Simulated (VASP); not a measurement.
# MnF2 with LDA + U: from relaxation to properties, part 4 of 14

Aim: relax MnF2 with LDA + U, compute its properties on that cell and hold them against experiment. The start is a cell from a database of measured crystal structures.

VASP 6.6.1, plane waves and PAW; the level of theory is named at each step.

So far, gap on the k-mesh (eV): step 2 (magnetic order: ferromagnetic) 2.42; step 3 (magnetic order: antiferromagnetic within the cell) 3.45.

## Step 5: Magnetic order: antiferromagnetic, q = (1/2, 1/2, 1/2)

Level of this step: LDA, DFT+U (Mn d 5 eV), spin-polarised from an antiferromagnetic start; plane waves and PAW (Mn_pv, F) (VASP).

Next, a pattern with opposite moments, which needs a doubled cell; q is given in the reciprocal vectors of the primitive cell.

The input, INCAR:

```
SYSTEM = MnF2
PREC = Accurate
ENCUT = 520
EDIFF = 1E-06
NELM = 100
ISMEAR = 0
SIGMA = 0.05
LREAL = .FALSE.
ALGO = Normal
GGA = CA
NBANDS = 72
ISPIN = 2
MAGMOM = 4 -4 4 -4 0 0 0 0 0 0 0 0
LDAU = .TRUE.
LDAUTYPE = 2
LDAUL = 2 -1
LDAUU = 5 0
LDAUJ = 0 0
LDAUPRINT = 1
LASPH = .TRUE.
LMAXMIX = 4
LORBIT = 11
LWAVE = .FALSE.
LCHARG = .FALSE.
KPAR = 8
ISIF = 2
```

The input, POSCAR:

```
MnF2
1.0
   -4.8738000000      0.0000000000     -3.3107000000
    0.0000000000     -4.8738000000      3.3107000000
    0.0000000000      4.8738000000      3.3107000000
Mn F
4 8
Direct
    0.0000000000      0.0000000000      0.0000000000
    0.0000000000      0.5000000000      0.5000000000
    0.5000000000      0.7500000000      0.2500000000
    0.5000000000      0.2500000000      0.7500000000
    0.6947000000      0.6947000000      0.0000000000
    0.6947000000      0.1947000000      0.5000000000
    0.8053000000      0.7500000000      0.5553000000
    0.8053000000      0.2500000000      0.0553000000
    0.3053000000      0.3053000000      0.0000000000
    0.3053000000      0.8053000000      0.5000000000
    0.1947000000      0.7500000000      0.9447000000
    0.1947000000      0.2500000000      0.4447000000
```

The input, KPOINTS:

```
Automatic mesh
0
Gamma
5 5 5
0 0 0
```

The projector-augmented-wave data sets are Mn_pv and F (LDA family, release 64).

The run is started by

```sh
> mpirun -np 8 vasp_std
```

Output:

```text
[... set-up lines as in an earlier step ...]
 entering main loop
       N       E                     dE             d eps       ncg     rms          rms(c)
DAV:   1     0.151361784497E+04    0.15136E+04   -0.59102E+04  5360   0.171E+03
DAV:   2     0.100516831693E+03   -0.14131E+04   -0.13034E+04  5320   0.515E+02
DAV:   3    -0.719330582162E+02   -0.17245E+03   -0.16907E+03  5680   0.192E+02
DAV:   4    -0.770837242625E+02   -0.51507E+01   -0.51270E+01  5800   0.349E+01
DAV:   5    -0.771474401168E+02   -0.63716E-01   -0.63696E-01  5664   0.433E+00    0.312E+01
DAV:   6    -0.766949484841E+02    0.45249E+00   -0.44406E+01  6232   0.367E+01    0.243E+01
DAV:   7    -0.789557517557E+02   -0.22608E+01   -0.47015E+00  5584   0.184E+01    0.145E+01
DAV:   8    -0.780697982202E+02    0.88595E+00   -0.10761E+00  6456   0.848E+00    0.110E+01
DAV:   9    -0.794789438260E+02   -0.14091E+01   -0.22842E-01  5648   0.475E+00    0.121E+00
DAV:  10    -0.794807944799E+02   -0.18507E-02   -0.72653E-02  5936   0.134E+00    0.550E-01
DAV:  11    -0.794802891818E+02    0.50530E-03   -0.74674E-03  5560   0.469E-01    0.279E-01
DAV:  12    -0.794801687119E+02    0.12047E-03   -0.24010E-03  5712   0.338E-01    0.151E-01
DAV:  13    -0.794801786168E+02   -0.99049E-05   -0.48886E-04  5616   0.123E-01    0.734E-02
DAV:  14    -0.794801485666E+02    0.30050E-04   -0.85109E-05  5616   0.506E-02    0.589E-02
DAV:  15    -0.794801468404E+02    0.17262E-05   -0.93325E-06  5224   0.174E-02    0.227E-02
DAV:  16    -0.794801465913E+02    0.24911E-06   -0.47715E-06  5016   0.112E-02
   1 F= -.79480147E+02 E0= -.79480147E+02  d E =-.171626E-30  mag=    -0.0000
```

Wall time 74 s (8 MPI ranks of Intel Xeon 6975P-C (Granite Rapids), shared host); peak memory 3.8 GiB; 9.7 min of CPU time.

Parts of OUTCAR (step 5):

```text
   ENCUT  =  520.0 eV  38.22 Ry    6.18 a.u.  10.96 10.96 10.96*2*pi/ulx,y,z

   NELECT =     108.0000    total number of electrons

atom =   1  type =  1  l = 2

 onsite density matrix

spin component  1

  0.9708  0.0000 -0.0201 -0.0000 -0.0000
  0.0000  0.9659 -0.0000 -0.0174  0.0000
 -0.0201 -0.0000  0.9605  0.0000  0.0000
 -0.0000 -0.0174  0.0000  0.9659 -0.0000
 -0.0000  0.0000  0.0000 -0.0000  0.9483

spin component  2

  0.0450 -0.0000 -0.0245  0.0000  0.0000
 -0.0000  0.0367 -0.0000 -0.0214  0.0000
 -0.0245 -0.0000  0.0306 -0.0000 -0.0000
  0.0000 -0.0214 -0.0000  0.0367 -0.0000
  0.0000  0.0000 -0.0000 -0.0000  0.0139

 occupancies and eigenvectors

  o =  0.0123  v =  0.0000  0.0000  0.0000  0.0000  0.0000  0.5998  0.0000  0.8002  0.0000  0.0000      0.0000  0.0000  0.0000  0.0000  0.0000  0.0000  0.0000  0.0000  0.0000  0.0000
  o =  0.0139  v =  0.0000  0.0000  0.0000  0.0000  0.0000  0.0000  0.0000  0.0000  0.0000 -1.0000      0.0000  0.0000  0.0000  0.0000  0.0000  0.0000  0.0000  0.0000  0.0000  0.0000
  o =  0.0154  v =  0.0000  0.0000  0.0000  0.0000  0.0000  0.0000 -0.7071  0.0000 -0.7071 -0.0000      0.0000  0.0000  0.0000  0.0000  0.0000  0.0000  0.0000  0.0000  0.0000  0.0000
  o =  0.0581  v =  0.0000  0.0000  0.0000  0.0000  0.0000 -0.0000  0.7071  0.0000 -0.7071  0.0000      0.0000  0.0000  0.0000  0.0000  0.0000  0.0000  0.0000  0.0000  0.0000  0.0000
  o =  0.0633  v =  0.0000  0.0000  0.0000  0.0000  0.0000 -0.8002 -0.0000  0.5998  0.0000 -0.0000      0.0000  0.0000  0.0000  0.0000  0.0000  0.0000  0.0000  0.0000  0.0000  0.0000
  o =  0.9449  v = -0.6123  0.0000 -0.7906 -0.0000 -0.0000  0.0000  0.0000  0.0000  0.0000  0.0000      0.0000  0.0000  0.0000  0.0000  0.0000  0.0000  0.0000  0.0000  0.0000  0.0000
  o =  0.9483  v =  0.0000 -0.0000  0.0000  0.0000 -1.0000  0.0000  0.0000  0.0000  0.0000  0.0000      0.0000  0.0000  0.0000  0.0000  0.0000  0.0000  0.0000  0.0000  0.0000  0.0000
  o =  0.9485  v =  0.0000  0.7071 -0.0000  0.7071 -0.0000  0.0000  0.0000  0.0000  0.0000  0.0000      0.0000  0.0000  0.0000  0.0000  0.0000  0.0000  0.0000  0.0000  0.0000  0.0000
  o =  0.9833  v =  0.0000  0.7071  0.0000 -0.7071 -0.0000  0.0000  0.0000  0.0000  0.0000  0.0000      0.0000  0.0000  0.0000  0.0000  0.0000  0.0000  0.0000  0.0000  0.0000  0.0000
  o =  0.9864  v = -0.7906  0.0000  0.6123  0.0000  0.0000  0.0000  0.0000  0.0000  0.0000  0.0000      0.0000  0.0000  0.0000  0.0000  0.0000  0.0000  0.0000  0.0000  0.0000  0.0000

atom =   2  type =  1  l = 2

 onsite density matrix

spin component  1

  0.0450 -0.0000 -0.0245  0.0000 -0.0000
 -0.0000  0.0367 -0.0000 -0.0214  0.0000
 -0.0245 -0.0000  0.0306 -0.0000 -0.0000
  0.0000 -0.0214 -0.0000  0.0367 -0.0000
 -0.0000  0.0000 -0.0000 -0.0000  0.0139

spin component  2

 occupancies and eigenvectors

  o =  0.0123  v =  0.5998  0.0000  0.8002  0.0000  0.0000  0.0000  0.0000  0.0000  0.0000  0.0000      0.0000  0.0000  0.0000  0.0000  0.0000  0.0000  0.0000  0.0000  0.0000  0.0000
  o =  0.0139  v =  0.0000 -0.0000  0.0000 -0.0000 -1.0000  0.0000  0.0000  0.0000  0.0000  0.0000      0.0000  0.0000  0.0000  0.0000  0.0000  0.0000  0.0000  0.0000  0.0000  0.0000
  o =  0.0154  v =  0.0000 -0.7071  0.0000 -0.7071  0.0000  0.0000  0.0000  0.0000  0.0000  0.0000      0.0000  0.0000  0.0000  0.0000  0.0000  0.0000  0.0000  0.0000  0.0000  0.0000
  o =  0.0581  v = -0.0000  0.7071  0.0000 -0.7071 -0.0000  0.0000  0.0000  0.0000  0.0000  0.0000      0.0000  0.0000  0.0000  0.0000  0.0000  0.0000  0.0000  0.0000  0.0000  0.0000
  o =  0.0633  v = -0.8002 -0.0000  0.5998  0.0000 -0.0000  0.0000  0.0000  0.0000  0.0000  0.0000      0.0000  0.0000  0.0000  0.0000  0.0000  0.0000  0.0000  0.0000  0.0000  0.0000
  o =  0.9449  v =  0.0000  0.0000  0.0000  0.0000  0.0000 -0.6123  0.0000 -0.7906 -0.0000 -0.0000      0.0000  0.0000  0.0000  0.0000  0.0000  0.0000  0.0000  0.0000  0.0000  0.0000
[...]
o =  0.0581  v =  0.0000 -0.7071  0.0000 -0.7071 -0.0000  0.0000  0.0000  0.0000  0.0000  0.0000      0.0000  0.0000  0.0000  0.0000  0.0000  0.0000  0.0000  0.0000  0.0000  0.0000
  o =  0.0633  v = -0.8002 -0.0000 -0.5998 -0.0000 -0.0000  0.0000  0.0000  0.0000  0.0000  0.0000      0.0000  0.0000  0.0000  0.0000  0.0000  0.0000  0.0000  0.0000  0.0000  0.0000
  o =  0.9449  v =  0.0000  0.0000  0.0000  0.0000  0.0000 -0.6123  0.0000  0.7906  0.0000  0.0000      0.0000  0.0000  0.0000  0.0000  0.0000  0.0000  0.0000  0.0000  0.0000  0.0000
  o =  0.9483  v =  0.0000  0.0000  0.0000  0.0000  0.0000  0.0000  0.0000  0.0000 -0.0000 -1.0000      0.0000  0.0000  0.0000  0.0000  0.0000  0.0000  0.0000  0.0000  0.0000  0.0000
  o =  0.9485  v =  0.0000  0.0000  0.0000  0.0000  0.0000  0.0000 -0.7071 -0.0000  0.7071 -0.0000      0.0000  0.0000  0.0000  0.0000  0.0000  0.0000  0.0000  0.0000  0.0000  0.0000
  o =  0.9833  v =  0.0000  0.0000  0.0000  0.0000  0.0000  0.0000  0.7071 -0.0000  0.7071  0.0000      0.0000  0.0000  0.0000  0.0000  0.0000  0.0000  0.0000  0.0000  0.0000  0.0000
  o =  0.9864  v =  0.0000  0.0000  0.0000  0.0000  0.0000 -0.7906  0.0000 -0.6123 -0.0000 -0.0000      0.0000  0.0000  0.0000  0.0000  0.0000  0.0000  0.0000  0.0000  0.0000  0.0000

 E-fermi :   1.4551

 spin component 1
 k-point     1 :       0.0000    0.0000    0.0000
  band No.  band energies     occupation
    ...
     50      -0.4680      1.00000
     51       0.0265      1.00000
     52       0.5660      1.00000
     53       0.5660      1.00000
     54       0.9874      1.00000
     55       4.3130      0.00000
     56       6.7464      0.00000
     57       7.0196      0.00000
     58       7.0635      0.00000
     59       7.0635      0.00000
    ...

 k-point     2 :       0.2000    0.0000    0.0000
  band No.  band energies     occupation
    ...
     50      -0.4493      1.00000
     51       0.0457      1.00000
     52       0.4393      1.00000
     53       0.6723      1.00000
     54       1.0456      1.00000
     55       4.7747      0.00000
     56       6.7670      0.00000
     57       6.9607      0.00000
     58       7.0304      0.00000
     59       7.0527      0.00000
    ...

  Total       -3.9682728     -3.9682728     -4.8425164      0.0000000      0.0000000      0.0000000
  in kB      -40.4228446    -40.4228446    -49.3283346      0.0000000      0.0000000      0.0000000
  external PRESSURE =     -43.3913413 kB  Pullay stress =       0.0000000 kB

 POSITION                                       TOTAL-FORCE (eV/Angst)
 -----------------------------------------------------------------------------------
      0.00000      0.00000      0.00000        -0.000000      0.000000      0.038335
      0.00000      0.00000      3.31070        -0.000000      0.000000      0.038335
     -2.43690     -2.43690      1.65535        -0.000000     -0.000000      0.038335
     -2.43690      2.43690      1.65535        -0.000000     -0.000000      0.038335
     -3.38583     -3.38583      0.00000         0.012663      0.012663     -0.019168
     -3.38583      1.48797      0.00000         0.012663      0.012663     -0.019168
     -3.92487     -0.94893      1.65535        -0.012663      0.012663     -0.019168
     -3.92487     -0.94893     -1.65535        -0.012663      0.012663     -0.019168
     -1.48797     -1.48797      0.00000        -0.012663     -0.012663     -0.019168
     -1.48797     -1.48797      3.31070        -0.012663     -0.012663     -0.019168
     -0.94893      0.94893      4.96605         0.012663     -0.012663     -0.019168
     -0.94893      0.94893      1.65535         0.012663     -0.012663     -0.019168
 -----------------------------------------------------------------------------------
    total drift:                               -0.000000      0.000000     -0.000109

  FREE ENERGIE OF THE ION-ELECTRON SYSTEM (eV)
  ---------------------------------------------------
  free  energy   TOTEN  =       -79.4801465913 eV

  energy  without entropy=      -79.4801465913  energy(sigma->0) =      -79.48014659

 magnetization (x)
# of ion       s       p       d       tot
------------------------------------------
    1        0.016   0.015   4.638   4.669
    2       -0.016  -0.015  -4.638  -4.669
    3        0.016   0.015   4.638   4.669
    4       -0.016  -0.015  -4.638  -4.669
    5        0.002   0.016   0.000   0.019
    6       -0.002  -0.016   0.000  -0.019
    7        0.002   0.016   0.000   0.019
    8       -0.002  -0.016   0.000  -0.019
    9        0.002   0.016   0.000   0.019
   10       -0.002  -0.016   0.000  -0.019
   11        0.002   0.016   0.000   0.019
   12       -0.002  -0.016   0.000  -0.019
--------------------------------------------------
tot          0.000   0.000   0.000   0.000

[... 3 parts as in an earlier step ...]

[... 13 further parts left out ...]
```

Numbers from this step:

```yaml
scf_cycles: 16
free_energy_toten: -79.4801 eV
fermi_energy: 1.455 eV
pressure: -4.339 GPa
valence_top_at_k: 0.2, 0.2, 0
gap_on_the_k_mesh: 3.262 eV
least_direct_gap_on_the_k_mesh: 3.326 eV
```

The energy lies -2.8 meV an atom from the first pattern. The run ends antiferromagnetic with a largest moment of 4.67 μB, and the mesh shows a gap of 3.26 eV.

(Part 4 of 14 ends here.)

[Lines on the potential files, build, host, timing and source positions are cut from VASP's logs without a mark.]

[Logs are printed without paths, hosts, clocks, repeated set-up lines and the standing remarks that a program may print on its own settings, such as how far it seeks lower states.]

[Hosts, paths, dates, database ids (printed as entryN), source tags and the programs' standing remarks are cut or masked in the printed files.]

[A measured line is paired with the nearest computed mode of its activity, which favours agreement.]

[In band tables of VASP the shares of atoms and orbitals are scaled to a sum of 1 inside the atoms' spheres.]
